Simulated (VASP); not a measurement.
NbC (rock salt) is relaxed at rising pressure, each step from the one before. Symmetry mostly holds the structure type, and other phases were not tried. The mesh follows the cell, and a change of mesh leaves a small step in the series.

Data:

```
CELL_PARAMETERS angstrom
      0.00000     2.22408     2.22408
      2.22408     0.00000     2.22408
      2.22408     2.22408     0.00000
ATOMIC_POSITIONS crystal
  Nb 0.00000 0.00000 0.00000
  C  0.50000 0.50000 0.50000
```

Computed with PBEsol GGA, VASP's PBE PAW potentials (set 64) (plane waves; VASP). Run with 620 eV cut-off, 14×14×14 Γ-centred mesh, first-order Methfessel-Paxton smearing of 0.10 eV, potentials Nb_sv C.

```json
[
 {"P (GPa)": "0", "V (Å³/atom)": "11.00", "H − H(0) (eV/atom)": "0.000", "space group": "Fm-3m", "gap on the mesh (eV)": "0.00", "k-mesh": "14×14×14"},
 {"P (GPa)": "5", "V (Å³/atom)": "10.83", "H − H(0) (eV/atom)": "0.341", "space group": "Fm-3m", "gap on the mesh (eV)": "0.00", "k-mesh": "14×14×14"},
 {"P (GPa)": "10", "V (Å³/atom)": "10.68", "H − H(0) (eV/atom)": "0.677", "space group": "Fm-3m", "gap on the mesh (eV)": "0.00", "k-mesh": "14×14×14"},
 {"P (GPa)": "20", "V (Å³/atom)": "10.40", "H − H(0) (eV/atom)": "1.335", "space group": "Fm-3m", "gap on the mesh (eV)": "0.00", "k-mesh": "14×14×14"},
 {"P (GPa)": "30", "V (Å³/atom)": "10.16", "H − H(0) (eV/atom)": "1.977", "space group": "Fm-3m", "gap on the mesh (eV)": "0.00", "k-mesh": "14×14×14"},
 {"P (GPa)": "45", "V (Å³/atom)": "9.84", "H − H(0) (eV/atom)": "2.915", "space group": "Fm-3m", "gap on the mesh (eV)": "0.00", "k-mesh": "15×15×15"}
]
```

Pressures at which the relaxation failed are left out.

The compound is NbC in the rock salt structure. The electron count is odd and the run is not spin-polarised, which forces a metal.
